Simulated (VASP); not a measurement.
ZnCdSe2 (space group P3m1): the formation energy from VASP (plane waves, PAW) at several levels of theory. The references are the elements' solids at the same level; no temperature or zero-point terms are added.    The compound is an ordered wurtzite-type cell, bonded in all three directions. The selenium reference is the trigonal solid, made of weakly bound chains; without a dispersion term the binding between them is unreliable, which carries over to the formation energy.

```json
[
 {"level": "LDA", "formation energy (eV/atom)": "-0.575"},
 {"level": "PBEsol", "formation energy (eV/atom)": "-0.587"}
]
```

The cell of the LDA run:

```cif
data_CdSe2Zn
_chemical_formula_sum 'Zn1 Cd1 Se2'
_space_group_name_H-M_alt 'P 1'
_space_group_IT_number 1
_cell_length_a 4.07407
_cell_length_b 4.07407
_cell_length_c 6.75693
_cell_angle_alpha 90.000
_cell_angle_beta 90.000
_cell_angle_gamma 120.000
loop_
_space_group_symop_operation_xyz
  'x, y, z'
loop_
_atom_site_label
_atom_site_type_symbol
_atom_site_fract_x
_atom_site_fract_y
_atom_site_fract_z
_atom_site_occupancy
Zn1 Zn 0.00000 0.00000 0.00147 1
Cd1 Cd 0.66667 0.33333 0.49249 1
Se1 Se 0.66667 0.33333 0.10888 1
Se2 Se 0.00000 0.00000 0.64517 1
```

Only levels that ran to the end are used. Left out are those held back, those with too coarse a band path, GW runs whose mesh misses a band edge, hybrids' fits of cells that aren't cubic and levels without matching references; a question may draw on a part of the rest.
